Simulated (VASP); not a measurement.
# Molecules on rock-salt SrO(001), part 3 of 3

Do small molecules bind whole or split on this face, and how strongly? Model: rock-salt SrO(001), 2 x 2, four layers.

VASP 6.6.1, plane waves and PAW; the level of theory is named at each step.

So far: The starting structure; Relax the state, PBE; Potential of the state, PBE; Free molecule: HF, PBE.

**7. Other level, r2SCAN+rVV10**

The geometry is held, and the energy is taken at another level.

Level: r2SCAN with rVV10; plane waves and PAW (Sr_sv, O, F, H).

System, named by how it was started: HF split on rock-salt SrO(001), 2 x 2, four layers. The cell holds 34 atoms: 16 Sr, 16 O, 1 F and 1 H. Cell: a = 7.340 Å, b = 7.340 Å, c = 24.035 Å, α = 90.0°, β = 90.0°, γ = 90.0°. It derives from SrO. Vacuum lies along c.

The input, INCAR:

```
SYSTEM = Sr16HO16F
PREC = Normal
ENCUT = 400
EDIFF = 1E-05
NELM = 120
ISMEAR = 0
SIGMA = 0.05
LREAL = Auto
ALGO = Normal
METAGGA = R2SCAN
LUSE_VDW = .TRUE.
IVDW_NL = 2
BPARAM = 11.95
CPARAM = 0.0093
LASPH = .TRUE.
NBANDS = 156
LORBIT = 11
LWAVE = .FALSE.
LCHARG = .FALSE.
NCORE = 4
IDIPOL = 3
LDIPOL = .TRUE.
DIPOL = 0.5 0.5 0.465
ISYM = 0
```

The input, POSCAR:

```
Sr16HO16F
1.0
    7.3397683880      0.0000000000      0.0000000000
    0.0000000000      7.3397683880      0.0000000000
    0.0000000000      0.0000000000     24.0350000000
Sr O F H
16 16 1 1
Selective dynamics
Direct
    0.0000000000      0.0000000000      0.2912419390  F F F
    0.0025073808      0.0025070413      0.5045174049  T T T
    0.0000000000      0.5000000000      0.2912419390  F F F
    0.0038164547      0.5007631053      0.5070179548  T T T
    0.5000000000      0.0000000000      0.2912419390  F F F
    0.5007634452      0.0038161894      0.5070182179  T T T
    0.5000000000      0.5000000000      0.2912419390  F F F
    0.5002974864      0.5002970329      0.5056763081  T T T
    0.2500000000      0.2500000000      0.3992094860  F F F
    0.2620237628      0.2620232546      0.6189512986  T T T
    0.2500000000      0.7500000000      0.3992094860  F F F
    0.2584733843      0.7505503146      0.6141978951  T T T
    0.7500000000      0.2500000000      0.3992094860  F F F
    0.7505525944      0.2584721065      0.6141983427  T T T
    0.7500000000      0.7500000000      0.3992094860  F F F
    0.7448341492      0.7448337321      0.6120373982  T T T
    0.2500000000      0.2500000000      0.2912419390  F F F
    0.2508373836      0.2508371601      0.5070268423  T T T
    0.2500000000      0.7500000000      0.2912419390  F F F
    0.2525300436      0.7532354605      0.5082556372  T T T
    0.7500000000      0.2500000000      0.2912419390  F F F
    0.7532355520      0.2525294025      0.5082555776  T T T
    0.7500000000      0.7500000000      0.2912419390  F F F
    0.7513337291      0.7513341733      0.5071233972  T T T
    0.0000000000      0.0000000000      0.3992094860  F F F
    0.9891773231      0.9891752413      0.6068078174  T T T
    0.0000000000      0.5000000000      0.3992094860  F F F
    0.0032059712      0.5067978345      0.6091177663  T T T
    0.5000000000      0.0000000000      0.3992094860  F F F
    0.5067970795      0.0032049809      0.6091182194  T T T
    0.5000000000      0.5000000000      0.3992094860  F F F
    0.5034330571      0.5034323198      0.6104620779  T T T
    0.1110281381      0.1110326725      0.6947990210  T T T
    0.0254889707      0.0254882888      0.6465130484  T T T
```

The input, KPOINTS:

```
Automatic mesh
0
Monkhorst-Pack
2 2 1
0 0 0
```

The projector-augmented-wave data sets are Sr_sv, O, F and H (PBE family, release 64).

Run with:

```bash
mpirun -np 4 vasp_std
```

What it wrote:

```text
[banner, memory and clock lines left out]
running    4 mpi-ranks, on    1 nodes
[...]
|                                                                             |
|               ----> ADVICE to this user running VASP <----                  |
|                                                                             |
|     You have switched on vdW-DFT.                                           |
|     This routine was written and supplied by Jiri Klimes. We recommend      |
|     that you carefully read and cite the following publications:            |
|       J. Klimes, D.R. Bowler, A. Michelides                                 |
|          J. Phys.: Cond Matt. 22 022201 (2010)                              |
|       J. Klimes, D.R. Bowler, A. Michelides                                 |
|          Phys. Rev. B. 83, 195131 (2011)                                    |
|     and references therein.                                                 |
|                                                                             |

[...]
DAV:  21    -0.432666835003E+03   -0.13483E-02   -0.17392E-04   536   0.350E-02    0.113E-02
Total rVV10 correction in eV:      7.6093838   264.9521534
DAV:  22    -0.432667792380E+03   -0.95738E-03   -0.10860E-04   520   0.265E-02    0.861E-03
Total rVV10 correction in eV:      7.6093000   264.9516549
DAV:  23    -0.432668586849E+03   -0.79447E-03   -0.93466E-05   528   0.194E-02    0.567E-03
Total rVV10 correction in eV:      7.6092750   264.9513994
DAV:  24    -0.432669087079E+03   -0.50023E-03   -0.58103E-05   544   0.144E-02    0.379E-03
Total rVV10 correction in eV:      7.6092390   264.9513806
DAV:  25    -0.432669324219E+03   -0.23714E-03   -0.71725E-06   472   0.788E-03    0.315E-03
Total rVV10 correction in eV:      7.6092316   264.9513229
DAV:  26    -0.432669264528E+03    0.59691E-04   -0.86847E-06   436   0.839E-03    0.203E-03
Total rVV10 correction in eV:      7.6092171   264.9513018
DAV:  27    -0.432669355365E+03   -0.90836E-04   -0.28746E-06   432   0.584E-03    0.125E-03
Total rVV10 correction in eV:      7.6092131   264.9512974
DAV:  28    -0.432669365285E+03   -0.99200E-05   -0.13757E-06   432   0.348E-03
Total rVV10 correction in eV:      7.6092085   264.9512988
Total rVV10 correction in eV:      7.6092108   264.9512948
   1 F= -.43266937E+03 E0= -.43266937E+03  d E =-.127224E-22
```

It took 6.2 min on 4 MPI ranks of Intel Xeon Platinum 8488C (Sapphire Rapids), shared host; peak memory 1.6 GiB.

Parts of OUTCAR (step 7):

```text
  Total      -26.3218134    -26.3216633    -16.7302773      0.5907068     -0.4922683     -0.4924843
  in kB      -32.5699844    -32.5697987    -20.7016463      0.7309265     -0.6091210     -0.6093883
  external PRESSURE =     -28.6138098 kB  Pullay stress =       0.0000000 kB

 POSITION                                       TOTAL-FORCE (eV/Angst)
 -----------------------------------------------------------------------------------
      0.00000      0.00000      7.00000         0.000852      0.000853     -0.071311
      0.01840      0.01840     12.12608        -0.010160     -0.010165      0.035720
      0.00000      3.66988      7.00000         0.001278      0.001005     -0.046605
      0.02801      3.67549     12.18618        -0.002135      0.003468     -0.002316
      3.66988      0.00000      7.00000         0.001008      0.001278     -0.046603
      3.67549      0.02801     12.18618         0.003469     -0.002121     -0.002343
      3.66988      3.66988      7.00000         0.000963      0.000963     -0.058985
      3.67207      3.67206     12.15393         0.000359      0.000347      0.031463
      1.83494      1.83494      9.59500         0.031524      0.031511     -0.142006
      1.92319      1.92319     14.87649        -0.029558     -0.029572      0.003877
      1.83494      5.50483      9.59500         0.048340     -0.001758     -0.117409
      1.89713      5.50887     14.76225        -0.012265     -0.000114     -0.001930
      5.50483      1.83494      9.59500        -0.001766      0.048326     -0.117407
      5.50888      1.89713     14.76226        -0.000163     -0.012220     -0.001967
[...]
-----------------------------------------------------------------------------------
    total drift:                                0.021708      0.021720      0.013021

  FREE ENERGIE OF THE ION-ELECTRON SYSTEM (eV)
  ---------------------------------------------------
  free  energy   TOTEN  =      -432.6693652848 eV

  energy  without entropy=     -432.6693652848  energy(sigma->0) =     -432.66936528

[... 2 parts as in an earlier step ...]

[... 1 further part left out ...]
[key lines of the parts left out:]
E-fermi :  -1.6716
```

Read from the output:

| Property | Result |
| --- | --- |
| energy(sigma→0) of the program | -432.6694 eV |

**8. The energy by hand**

For “HF, split”, from the relaxed energies at PBE+D3(BJ): [-205.466 − (-195.556) − (1) × (-7.904)] = -2.01 eV.

**9. All members**

The other members went through these steps as far as the tables show, with one cutoff; 30 runs are not shown, of which 12 ended short or failed. The session took 52 core hours (wall time by ranks) on a shared machine.

Adsorption energy against the free molecule; static energies, no zero-point or thermal terms; gaps and levels are left out, since the shifted mesh misses the zone centre.

| state | from state | gas taken up (+) or given off (-) | energy, PBE+D3(BJ) (eV) | energy, r2SCAN+rVV10 (eV) |
| --- | --- | --- | --- | --- |
| clean |  |  |  |  |
| H2O, split | clean | +1 H2O | -1.35 | -1.47 |
| HF, whole | clean | +1 HF | -2.01 | -2.15 |
| HF, split | clean | +1 HF | -2.01 | -2.16 |
| NH3, whole | clean | +1 NH3 | -0.39 | -0.40 |
| CH3OH, split | clean | +1 CH3OH | -1.32 |  |

A blank entry does not apply, was not run or did not finish.

```
       state  nearest pair between the added atoms and the rest  its distance (Å)  residual force where the relaxation ended short (eV/Å)
       clean                                                                                                                             
  H2O, split                                                H-O              1.03                                                        
   HF, whole                                                H-O              1.03                                                        
   HF, split                                                H-O              1.03                                                        
  NH3, whole                                               N-Sr              2.81                                                        
CH3OH, split                                                H-O              1.01                                                    0.08
```

**10. Results**

```yaml
h2o_split: binding -1.35 eV
hf_whole: binding -2.01 eV
hf_split: binding -2.01 eV
nh3_whole: binding -0.39 eV
ch3oh_split: binding -1.32 eV
```

**Reading.** At PBE+D3(BJ), taking the lower tabled end of each molecule, HF binds most strongly (-2.01 eV) and, of those with both ends, HF least (-2.01 eV). For HF both starts end within 0.05 eV of each other. The names give the start; a molecule may split or join in the relaxation. HF started whole and ended with a hydrogen bound to the surface. r2SCAN+rVV10 on the same geometries moves the energies by -0.15 to -0.01 eV. Begun but not finished, and so missing from tables and rankings: H2O, whole, NH3, split and CH3OH, whole. Relaxations that ended short were kept, and marked by their residual force, under a picked 0.12 eV/Å. Energies that differ by a few hundredths of an eV are ties at this force threshold. One start was relaxed for each state, in a small cell at high coverage; entropy of the gases, which favours steps that give off gas, is left out.

[Lines on the potential files, build, host, timing and source positions are cut from VASP's logs without a mark.]

[Logs are printed without paths, hosts, clocks, repeated set-up lines and the standing remarks that a program may print on its own settings, such as how far it seeks lower states.]

[Hosts, paths, dates, database ids (printed as entryN), source tags and the programs' standing remarks are cut or masked in the printed files.]

[In band tables of VASP the shares of atoms and orbitals are scaled to a sum of 1 inside the atoms' spheres.]
